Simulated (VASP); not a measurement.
Data:

```
CdS
1.0
    2.04101    -3.53513     0.00000
    2.04101     3.53513     0.00000
    0.00000     0.00000     6.63116
Cd S
2 2
Direct
  0.66667   0.33333   0.50002
  0.33333   0.66667   0.00002
  0.66667   0.33333   0.87698
  0.33333   0.66667   0.37698
```

Level of theory: LDA (Ceperley-Alder, Perdew-Zunger), VASP's LDA PAW potentials (set 64) (plane waves; VASP). Run with 480 eV cut-off, 12×12×6 Γ-centred mesh, Gaussian smearing of 0.050 eV, potentials Cd S.

Each row applies one change to this cell, which was relaxed at other settings and keeps the small stress of the first row; at a fixed cut-off the stress holds a Pulay part, so it need not integrate to ΔE exactly. Stress is in GPa, positive when the cell is compressed; gaps are those on the k-mesh, and 0.00 means metallic.

```tsv
change	ΔE (meV/atom)	σxx	σyy	σzz	largest shear component, with its sign (GPa)	gap (eV)
none	0.0	0.24	0.24	0.37	0.00	1.06
uniaxial strain of +0.5 % along z with the ions relaxed	-0.2	-0.01	-0.01	-0.09	0.00	1.03
uniaxial strain of -0.5 % along z with the ions relaxed	0.6	0.51	0.51	0.95	0.00	1.08
uniaxial strain of +1.0 % along z with the ions relaxed	0.0	-0.26	-0.26	-0.61	0.00	1.01
uniaxial strain of -1.0 % along z with the ions relaxed	1.5	0.79	0.79	1.48	0.00	1.10
uniaxial strain of +1.5 % along z with the ions relaxed	0.6	-0.49	-0.49	-1.14	0.00	0.99
uniaxial strain of -1.5 % along z with the ions relaxed	2.8	1.08	1.08	2.00	0.00	1.12
uniaxial strain of +2.0 % along z with the ions relaxed	1.6	-0.72	-0.72	-1.65	0.00	0.97
uniaxial strain of -2.0 % along z with the ions relaxed	4.6	1.38	1.38	2.52	0.00	1.13
uniaxial strain of +2.5 % along z with the ions relaxed	?	?	?	?	?	?
uniaxial strain of -2.5 % along z with the ions relaxed	6.7	1.68	1.68	3.04	0.00	1.14
uniaxial strain of +3.0 % along z with the ions relaxed	4.7	-1.15	-1.15	-2.64	0.00	0.92
uniaxial strain of -3.0 % along z with the ions relaxed	?	?	?	?	?	?
```

Task: Fill in the missing entries.

Result: 
- uniaxial strain of -3.0 % along z with the ions relaxed, ΔE (meV/atom): 9.2
- uniaxial strain of -3.0 % along z with the ions relaxed, σxx: 2.00
- uniaxial strain of -3.0 % along z with the ions relaxed, σyy: 2.00
- uniaxial strain of -3.0 % along z with the ions relaxed, σzz: 3.58
- uniaxial strain of -3.0 % along z with the ions relaxed, largest shear component, with its sign (GPa): 0.00
- uniaxial strain of -3.0 % along z with the ions relaxed, gap (eV): 1.15
- uniaxial strain of +2.5 % along z with the ions relaxed, ΔE (meV/atom): 3.0
- uniaxial strain of +2.5 % along z with the ions relaxed, σxx: -0.93
- uniaxial strain of +2.5 % along z with the ions relaxed, σyy: -0.93
- uniaxial strain of +2.5 % along z with the ions relaxed, σzz: -2.15
- uniaxial strain of +2.5 % along z with the ions relaxed, largest shear component, with its sign (GPa): 0.00
- uniaxial strain of +2.5 % along z with the ions relaxed, gap (eV): 0.95

Failed runs are left out, and for metals the shear rows, which the mesh's noise covers.

The compound is CdS in the wurtzite structure.
